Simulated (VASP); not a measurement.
# LaAlB (LaAlB in the AlB2 type) (P-6m2) in VASP: a series of runs

The runs below take LaAlB (LaAlB in the AlB2 type) through single point, relaxation of cell and atoms, with PBE.

Program: VASP 6.6.1. These are calculated values, not measurements. Logs are shortened: lines on timing, memory, paths and dates and some standing lists are left out, and cuts for length are marked.

## (1) The cell of the first run

The structure is hexagonal, space group P-6m2 (No. 187). Conventional cell: a = 3.871 Å, b = 3.871 Å, c = 4.473 Å, α = 90.00°, β = 90.00°, γ = 120.00°. La (site symmetry -6m2) has 6 B at 3.16 Å and 6 Al at 3.16 Å and 6 La at 3.87 Å within 4.2 Å. B (site symmetry -6m2) has 3 Al at 2.23 Å within 3.0 Å. Within 3.0 Å of Al (site symmetry -6m2) lie 3 B at 2.23 Å.

## (2) Single point, PBE

File INCAR:

```
SYSTEM = LaAlB
PREC     = Accurate       ! precision mode
ENCUT    = 520            ! plane-wave cutoff, eV
EDIFF    = 1E-6           ! SCF threshold, eV
ISMEAR   = 1              ! smearing method
SIGMA    = 0.2            ! smearing width, eV
LREAL    = .FALSE.        ! projectors in reciprocal space
LASPH    = .TRUE.         ! aspherical terms in the spheres
NELM     = 80             ! most SCF steps
ALGO     = Normal         ! electronic algorithm
ISIF     = 2              ! what is computed and relaxed
LWAVE    = .FALSE.        ! write WAVECAR
LCHARG   = .FALSE.        ! write CHGCAR
GGA      = PE             ! functional
NBANDS   = 16             ! bands
```

File KPOINTS:

```
Automatic mesh
0
G
  9 9 6
  0 0 0
```

File POSCAR:

```
LaAlB
1.0
    3.8710668030      0.0000000000      0.0000000000
   -1.9355334015      3.3524421911      0.0000000000
    0.0000000000      0.0000000000      4.4727303778
La B Al
1 1 1
Direct
    0.0000000000      0.0000000000      0.0000000000
    0.3333333333      0.6666666667      0.5000000000
    0.6666666667      0.3333333333      0.5000000000
```

Potentials or basis: VASP PAW PBE potentials, release 64 (La, B, Al).

On the command line:

```bash
cat potpaw_PBE.64/La/POTCAR potpaw_PBE.64/B/POTCAR potpaw_PBE.64/Al/POTCAR > POTCAR
mpirun -np 1 vasp_std > vasp.out
```

OUTCAR:

```text
SYSTEM = LaAlB
   PREC = Accurate
   ENCUT = 520
   EDIFF = 1E-6
   ISMEAR = 1
   LREAL = .FALSE.
   LASPH = .TRUE.
   NELM = 80
   ISIF = 2
   GGA = PE

 ion  position               nearest neighbor table
   1  0.000  0.000  0.000-   3 3.16   3 3.16   3 3.16   3 3.16   3 3.16   3 3.16
   2  0.333  0.667  0.500-   3 2.23   3 2.23   3 2.23
   3  0.667  0.333  0.500-   2 2.23   2 2.23   2 2.23   1 3.16   1 3.16   1 3.16   1 3.16   1 3.16
                             1 3.16

  LATTYP: Found a hexagonal cell.
 ALAT       =     3.8710668030
 C/A-ratio  =     1.1554257794

  Lattice vectors:

 A1 = (   3.8710668030,   0.0000000000,   0.0000000000)
 A2 = (  -1.9355334015,   3.3524421911,   0.0000000000)
 A3 = (   0.0000000000,   0.0000000000,   4.4727303778)

Analysis of symmetry for initial positions (statically):
=====================================================================
 Subroutine PRICEL returns:
 Original cell was already a primitive cell.

 Routine SETGRP: Setting up the symmetry group for a
 hexagonal supercell.

 Subroutine GETGRP returns: Found 12 space group operations
 (whereof 12 operations were pure point group operations)
 out of a pool of 24 trial point group operations.

The static configuration has the point symmetry D_3h.

Analysis of symmetry for dynamics (positions and initial velocities):
=====================================================================
 Subroutine PRICEL returns:
 Original cell was already a primitive cell.

 Routine SETGRP: Setting up the symmetry group for a
 hexagonal supercell.

 Subroutine GETGRP returns: Found 12 space group operations
 (whereof 12 operations were pure point group operations)
 out of a pool of 24 trial point group operations.

The dynamic configuration has the point symmetry D_3h.

 Subroutine INISYM returns: Found 12 space group operations
 (whereof 12 operations are pure point group operations),
 and found     1 'primitive' translations

----------------------------------------------------------------------------------------

                                     Primitive cell

  volume of cell :      58.0450

  direct lattice vectors                    reciprocal lattice vectors
     3.871066803  0.000000000  0.000000000     0.258326723  0.149145003  0.000000000
    -1.935533402  3.352442191  0.000000000     0.000000000  0.298290006  0.000000000
     0.000000000  0.000000000  4.472730378     0.000000000  0.000000000  0.223577081

  length of vectors
     3.871066803  3.871066803  4.472730378     0.298290006  0.298290006  0.223577081

  position of ions in fractional coordinates (direct lattice)
     0.000000000  0.000000000  0.000000000
     0.333333333  0.666666667  0.500000000
     0.666666667  0.333333333  0.500000000

  ion indices of the primitive-cell ions
   primitive index   ion index
                 1           1
                 2           2
                 3           3

----------------------------------------------------------------------------------------

 KPOINTS: Automatic mesh

Automatic generation of k-mesh.
 Grid dimensions read from file:
 generate k-points for:    9    9    6

 Generating k-lattice:

  Cartesian coordinates                     Fractional coordinates (reciprocal lattice)
     0.028702969  0.016571667  0.000000000     0.111111111 -0.000000000  0.000000000
     0.000000000  0.033143334  0.000000000     0.000000000  0.111111111  0.000000000
     0.000000000  0.000000000  0.037262847     0.000000000  0.000000000  0.166666667

  Length of vectors
     0.033143334  0.033143334  0.037262847

  Shift w.r.t. Gamma in fractional coordinates (k-lattice)
     0.000000000  0.000000000  0.000000000

 Subroutine IBZKPT returns following result:
 ===========================================

 Found     48 irreducible k-points:

 Following reciprocal coordinates:
            Coordinates               Weight
  0.000000  0.000000  0.000000      1.000000
  0.111111  0.000000  0.000000      6.000000
  0.222222  0.000000  0.000000      6.000000
  0.333333  0.000000  0.000000      6.000000
  0.444444  0.000000  0.000000      6.000000
  0.111111  0.111111  0.000000      6.000000
[... 16 lines left out ...]
  0.333333  0.222222  0.166667     24.000000
  0.333333  0.333333  0.166667      4.000000
 [... further k-points ...]
   k-points           NKPTS =     48   k-points in BZ     NKDIM =     48   number of bands    NBANDS=     16
   number of dos      NEDOS =    301   number of ions     NIONS =      3
   total plane-waves  NPLWV =  32400
   dimension x,y,z NGX =    30 NGY =   30 NGZ =   36
   dimension x,y,z NGXF=    60 NGYF=   60 NGZF=   72
   ions per type =               1   1   1
   NGX,Y,Z   is equivalent  to a cutoff of  12.88, 12.88, 13.38 a.u.
   NGXF,Y,Z  is equivalent  to a cutoff of  25.77, 25.77, 26.76 a.u.
 SYSTEM =  LaAlB
   PREC   = accura    normal or accurate (medium, high low for compatibility)
   ISTART =      0    job   : 0-new  1-cont  2-samecut
   ICHARG =      2    charge: 1-file 2-atom 10-const
   ISPIN  =      1    spin polarized calculation?
   LNONCOLLINEAR =      F non collinear calculations
   LSORBIT =      F    spin-orbit coupling
   LASPH  =      T    aspherical Exc in radial PAW
   ENCUT  =  520.0 eV  38.22 Ry    6.18 a.u.   7.20  7.20  8.32*2*pi/ulx,y,z
   NELM   =     80;   NELMIN=  2; NELMDL= -5     # of ELM steps
   EDIFF  = 0.1E-05   stopping-criterion for ELM
   LREAL  =      F    real-space projection
   EDIFFG = 0.1E-04   stopping-criterion for IOM
   NSW    =      0    number of steps for IOM
   IBRION =     -1    ionic relax: 0-MD 1-quasi-New 2-CG
   NFREE  =      0    steps in history (QN), initial steepest desc. (CG)
   ISIF   =      2    stress and relaxation
   ISYM   =      2    0-nonsym 1-usesym 2-fastsym
   POTIM  = 0.5000    time-step for ionic-motion
   TEBEG  =    0.0;   TEEND  =   0.0 temperature during run
   PSTRESS=    0.0 pullay stress
   NELECT =      17.0000    total number of electrons
   NUPDOWN=      -1.0000    fix difference up-down
   EMIN   =  10.00;   EMAX   =-10.00  energy-range for DOS
   EFERMI =   0.00;   METHOD = LEGACY
   ISMEAR =     1;   SIGMA  =   0.20  broadening in eV -4-tet -1-fermi 0-gaus
   EFERMI_NEDOS =   21; number of points for ismear=-14 and -15
   IALGO  =     38    algorithm
   IMIX   =      4    mixing-type and parameters
     AMIX     =   0.40;   BMIX     =  1.00
     AMIX_MAG =   1.60;   BMIX_MAG =  1.00
  volume/ion in A,a.u.               =      19.35       130.57
  Fermi-wavevector in a.u.,A,eV,Ry     =   1.087184  2.054479 16.081655  1.181968
  Thomas-Fermi vector in A             =   2.223337
   LORBIT       =      0    0 simple, 1 ext, 2 COOP (PROOUT), +10 PAW based schemes
   GGA     = PE    functional components
   LHFCALC =     F    Hartree Fock is set to
   AEXX    =    0.0000 exact exchange contribution
   IVDW    =     0    specifies the selected vdW correction
   LEPSILON=     F    determine dielectric tensor
   LRPA    =     F    only Hartree local field effects (RPA)
 non-spin polarized calculation
 Methfessel and Paxton  Order N= 1 SIGMA  =   0.20
  energy-cutoff  :      520.00
  volume of cell :       58.04
 maximum number of plane-waves:      1578
 NGX is ok and might be reduce to    30
   NGX = 15   NGY = 15   NGZ = 17

 number of electron      17.0000000 magnetization

 Free energy of the ion-electron system (eV)
  ---------------------------------------------------
  ext. energy  EPLUGINS =         0.00000000
  ---------------------------------------------------
  free energy    TOTEN  =       -16.07638985 eV

  energy without entropy =      -16.07450607  energy(sigma->0) =      -16.07576192

 E-fermi :   7.3408     XC(G=0): -10.2558

 val. band max:        7.3382851360   @ k =   0.3333   0.2222   0.5000
 cond. band min:       7.3694285812   @ k =   0.3333   0.0000   0.5000
 fundamental gap:      0.0311434451
 Fermi energy:         7.3408492189

 k-point     1 :       0.0000    0.0000    0.0000
  band No.  band energies     occupation
      1     -24.6755      2.00000
      2      -8.4824      2.00000
      3      -7.9990      2.00000
      4      -7.9990      2.00000
      5      -1.1364      2.00000
      6       6.6449      2.00001
[... 8 lines left out ...]
     15      10.4485     -0.00000
     16      10.4637     -0.00000

 k-point     2 :       0.1111    0.0000    0.0000
  band No.  band energies     occupation
      1     -24.6646      2.00000
      2      -8.4622      2.00000
      3      -8.1205      2.00000
      4      -8.0240      2.00000
      5      -0.9494      2.00000
      6       6.1903      2.00000
[... 8 lines left out ...]
     15      10.4046     -0.00000
     16      10.4202     -0.00000

 k-point     3 :       0.2222    0.0000    0.0000
  band No.  band energies     occupation
      1     -24.6366      2.00000
      2      -8.4104      2.00000
      3      -8.4104      2.00000
      4      -8.0865      2.00000
      5      -0.4339      2.00000
      6       4.9813      2.00000
[... 8 lines left out ...]
     15      10.3405     -0.00000
     16      10.4280     -0.00000

 k-point     4 :       0.3333    0.0000    0.0000
  band No.  band energies     occupation
      1     -24.6044      2.00000
      2      -8.7147      2.00000
      3      -8.3502      2.00000
      4      -8.1559      2.00000
      5       0.3188      2.00000
      6       3.7537      2.00000
[... 8 lines left out ...]
     15      10.3146     -0.00000
     16      10.4970     -0.00000
[... 324 lines left out ...]
 k-point    22 :       0.2222    0.2222    0.1667
  band No.  band energies     occupation
      1     -24.5879      2.00000
      2      -8.7117      2.00000
      3      -8.3845      2.00000
      4      -8.3124      2.00000
      5       0.7496      2.00000
      6       3.6700      2.00000
[... 8 lines left out ...]
     15      10.2891     -0.00000
     16      10.3718     -0.00000

 k-point    23 :       0.3333    0.2222    0.1667
  band No.  band energies     occupation
      1     -24.5717      2.00000
      2      -8.7746      2.00000
      3      -8.4339      2.00000
      4      -8.3489      2.00000
      5       1.3705      2.00000
      6       2.9741      2.00000
[... 8 lines left out ...]
     15      10.3063     -0.00000
     16      10.3268     -0.00000

 k-point    24 :       0.3333    0.3333    0.1667
  band No.  band energies     occupation
      1     -24.5660      2.00000
      2      -8.6550      2.00000
      3      -8.6236      2.00000
      4      -8.3367      2.00000
      5       1.6580      2.00000
      6       2.8940      2.00000
[... 8 lines left out ...]
     15      10.3090     -0.00000
     16      10.3156     -0.00000

 [... further k-points ...]

------------------------ aborting loop because EDIFF is reached ----------------------------------------

  FORCE on cell =-STRESS in cart. coord.  units (eV):
  Direction    XX          YY          ZZ          XY          YZ          ZX
  --------------------------------------------------------------------------------------
  -------------------------------------------------------------------------------------
  Total       -0.0095297     -0.0095297     -0.0395880      0.0000000     -0.0000000      0.0000000
  in kB       -0.2630407     -0.2630407     -1.0927216      0.0000000     -0.0000000      0.0000000
  external PRESSURE =      -0.5396010 kB  Pullay stress =       0.0000000 kB

 VOLUME and BASIS-vectors are now :
 -----------------------------------------------------------------------------
  energy-cutoff  :      520.00
  volume of cell :       58.04
      direct lattice vectors                 reciprocal lattice vectors
     3.871066803  0.000000000  0.000000000     0.258326723  0.149145003  0.000000000
    -1.935533402  3.352442191  0.000000000     0.000000000  0.298290006  0.000000000
     0.000000000  0.000000000  4.472730378     0.000000000  0.000000000  0.223577081

 POSITION                                       TOTAL-FORCE (eV/Angst)
 -----------------------------------------------------------------------------------
      0.00000      0.00000      0.00000         0.000000      0.000000      0.000000
     -0.00000      2.23496      2.23637         0.000000      0.000000      0.000000
      1.93553      1.11748      2.23637        -0.000000      0.000000      0.000000
 -----------------------------------------------------------------------------------
    total drift:                                0.000000     -0.000000     -0.000000

  FREE ENERGIE OF THE ION-ELECTRON SYSTEM (eV)
  ---------------------------------------------------
  free  energy   TOTEN  =       -16.0763898475 eV

  energy  without entropy=      -16.0745060702  energy(sigma->0) =      -16.07576192
```

Wall time 49 s (1 thread of Intel Xeon Platinum 8488C (Sapphire Rapids), shared host); peak memory 0.22 GiB.

Results:

| Property | Result |
| --- | --- |
| Free energy | -16.0764 eV |
| Pressure | -0.1 GPa |
| Band gap on the k mesh | zero (an odd number of electrons rules out a gap without spin polarisation) |

Levels at points of the mesh, in eV from the Fermi level:
```
           k point  band 5  band 6  band 7  band 8  band 9  band 10  band 11  band 12
(0.00, 0.00, 0.00)   -8.48   -0.70   -0.40   -0.40   -0.33     1.66     2.43     2.43
(0.00, 0.00, 0.50)   -7.11   -3.35    0.11    0.11    1.89     1.99     1.99     2.03
```

Caveat: spin-orbit coupling is left out, which moves the levels of the heavy elements.

(Part 1 of 2 ends here.)
